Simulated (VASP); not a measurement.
Method: PBE GGA, VASP's PBE PAW potentials (set 64) (plane waves; VASP 6.6.1).

The input files of a VASP run:

KPOINTS:
```
Automatic
0
G
  6 6 3
```

POSCAR:
```
ZrS2
1
    1.8438477633    -3.1936380300    -0.0000000000
    1.8438477633     3.1936380300     0.0000000000
   -0.0000000000    -0.0000000000     6.3340465547
Zr S
1 2
Direct
  0.0000000000   0.0000000000   0.0000000000
  0.3333330000   0.6666670000   0.2284839190
  0.6666670000   0.3333330000   0.7715160810
```

INCAR:
```
! general
SYSTEM  = ZrS2
PREC    = Accurate
ENCUT   = 400
LREAL   = .FALSE.
LASPH   = .TRUE.

! electronic loop
EDIFF   = 1E-6
NELM    = 100
ALGO    = Normal
LMAXMIX = 4

! smearing
ISMEAR  = 0
SIGMA   = 0.05

! functional
GGA     = PE

! ions
IBRION  = 2
NSW     = 60
ISIF    = 3
EDIFFG  = -0.02

! output
LWAVE   = .FALSE.
LCHARG  = .FALSE.
```

POTCAR, in this order: Zr_sv S (PBE.64 set). Program: vasp_std.

What VASP printed:

OSZICAR:
```
       N       E                     dE             d eps       ncg     rms          rms(c)
DAV:   1     0.151411576425E+03    0.15141E+03   -0.10419E+04   544   0.112E+03
DAV:   2    -0.152515770879E+02   -0.16666E+03   -0.16503E+03   744   0.280E+02
DAV:   3    -0.234684855042E+02   -0.82169E+01   -0.82048E+01   952   0.605E+01
DAV:   4    -0.236183621002E+02   -0.14988E+00   -0.14985E+00   760   0.727E+00
DAV:   5    -0.236220690551E+02   -0.37070E-02   -0.37069E-02   896   0.963E-01    0.162E+01
DAV:   6    -0.214784490572E+02    0.21436E+01   -0.89099E+00   632   0.166E+01    0.816E+00
DAV:   7    -0.214237186407E+02    0.54730E-01   -0.63986E-01   856   0.482E+00    0.372E+00
DAV:   8    -0.214275669381E+02   -0.38483E-02   -0.87566E-02   720   0.201E+00    0.664E-01
DAV:   9    -0.214285374822E+02   -0.97054E-03   -0.11041E-02   768   0.719E-01    0.451E-01
DAV:  10    -0.214287901447E+02   -0.25266E-03   -0.16492E-03   752   0.297E-01    0.149E-01
DAV:  11    -0.214288203312E+02   -0.30186E-04   -0.13699E-04   760   0.793E-02    0.520E-02
DAV:  12    -0.214288553955E+02   -0.35064E-04   -0.64286E-05   648   0.553E-02    0.296E-02
DAV:  13    -0.214288566165E+02   -0.12210E-05   -0.14592E-06   664   0.776E-03    0.142E-02
DAV:  14    -0.214288578817E+02   -0.12652E-05   -0.28911E-06   664   0.111E-02    0.198E-03
DAV:  15    -0.214288579909E+02   -0.10926E-06   -0.16934E-07   432   0.259E-03
   1 F= -.21428858E+02 E0= -.21428858E+02  d E =-.214289E+02
       N       E                     dE             d eps       ncg     rms          rms(c)
DAV:   1    -0.214291683650E+02   -0.31048E-03   -0.12693E-02   560   0.851E-01    0.933E-02
DAV:   2    -0.214289893414E+02    0.17902E-03   -0.83010E-04   640   0.203E-01    0.458E-02
DAV:   3    -0.214289616758E+02    0.27666E-04   -0.71212E-05   728   0.525E-02    0.229E-02
DAV:   4    -0.214289541880E+02    0.74878E-05   -0.25720E-05   768   0.320E-02    0.830E-03
DAV:   5    -0.214289535766E+02    0.61137E-06   -0.38420E-06   656   0.108E-02
   2 F= -.21428954E+02 E0= -.21428954E+02  d E =-.955857E-04
```

File OUTCAR:
```
------------------------ aborting loop because EDIFF is reached ----------------------------------------
  FORCE on cell =-STRESS in cart. coord.  units (eV):
  Direction    XX          YY          ZZ          XY          YZ          ZX
  --------------------------------------------------------------------------------------
  Total       -0.0032054     -0.0032054      0.0553203     -0.0000000      0.0000000      0.0000000
  in kB       -0.0688225     -0.0688225      1.1877703     -0.0000000      0.0000000      0.0000000
  external PRESSURE =       0.3500418 kB  Pullay stress =       0.0000000 kB
  volume of cell :       74.62
      direct lattice vectors                 reciprocal lattice vectors
     1.843158676 -3.192444497 -0.000000000     0.271273443 -0.156619794  0.000000000
     1.843158676  3.192444497  0.000000000     0.271273443  0.156619794  0.000000000
    -0.000000000  0.000000000  6.340838201     0.000000000 -0.000000000  0.157707856
 POSITION                                       TOTAL-FORCE (eV/Angst)
 -----------------------------------------------------------------------------------
      3.68632      0.00000      0.00000        -0.000000     -0.000000      0.000000
      1.84316      1.06415      1.44812         0.000000     -0.000000     -0.015518
      1.84316     -1.06415      4.89271        -0.000000      0.000000      0.015518
 -----------------------------------------------------------------------------------
    total drift:                               -0.000000     -0.000000     -0.000000
  FREE ENERGIE OF THE ION-ELECTRON SYSTEM (eV)
  ---------------------------------------------------
  free  energy   TOTEN  =       -21.4289535766 eV

  energy  without entropy=      -21.4289535766  energy(sigma->0) =      -21.42895358

 reached required accuracy - stopping structural energy minimisation
```
(Selected blocks of OUTCAR.)

File CONTCAR:
```
ZrS2
   1.00000000000000
     1.8431586764390038   -3.1924444965206522   -0.0000000000000000
     1.8431586764390038    3.1924444965206522    0.0000000000000000
    -0.0000000000000000    0.0000000000000000    6.3408382011040034
  Zr              S
     1     2
Direct
     1.0000000000000000    1.0000000000000000    0.0000000000000000
     0.3333330000000032    0.6666669999999968    0.2283806171417077
     0.6666669999999968    0.3333330000000032    0.7716193828582922
```

### OUTCAR
```
 val. band max:        3.5636161377   @ k =   0.0000   0.0000   0.0000

 cond. band min:       4.7051639218   @ k =   0.5000   0.0000   0.3333


 Fermi energy:         3.8144111401

 k-point     1 :       0.0000    0.0000    0.0000
  band No.  band energies     occupation
      1     -45.3515      2.00000
      2     -23.4070      2.00000
      3     -23.2562      2.00000
      4     -23.2562      2.00000
      5      -8.8510      2.00000
      6      -7.5758      2.00000
      7      -0.4288      2.00000
      8       0.9369      2.00000
      9       0.9370      2.00000
     10       3.3819      2.00000
     11       3.5636      2.00000
     12       3.5636      2.00000
     13       5.2412      0.00000
     14       5.2412      0.00000
     15       6.0357      0.00000
     16       8.6822      0.00000

 k-point     2 :       0.1667   -0.0000    0.0000
  band No.  band energies     occupation
      1     -45.3471      2.00000
      2     -23.3938      2.00000
      3     -23.3191      2.00000
      4     -23.2698      2.00000
      5      -8.5878      2.00000
      6      -7.6283      2.00000
      7      -0.0794      2.00000
      8       0.6619      2.00000
      9       1.0880      2.00000
     10       2.1717      2.00000
     11       2.9947      2.00000
     12       3.4967      2.00000
     13       5.2789      0.00000
     14       5.9466      0.00000
     15       6.3524      0.00000
     16       8.2018      0.00000

 k-point     3 :       0.3333   -0.0000    0.0000
  band No.  band energies     occupation
      1     -45.3383      2.00000
      2     -23.4426      2.00000
      3     -23.3658      2.00000
      4     -23.2967      2.00000
      5      -8.0667      2.00000
      6      -7.6701      2.00000
      7       0.0389      2.00000
      8       0.7470      2.00000
      9       0.9666      2.00000
     10       1.2442      2.00000
     11       2.5629      2.00000
     12       2.7711      2.00000
     13       4.9616      0.00000
...
```

Without a dispersion term in the relaxation, distances and binding between the weakly bound layers, chains or molecules are unreliable, and so is what depends on them.

The compound is ZrS2 in the 1T layered structure. This run relaxes it. Symmetry was kept, so distortions that lower it aren't found. The start is the result of an earlier pass.
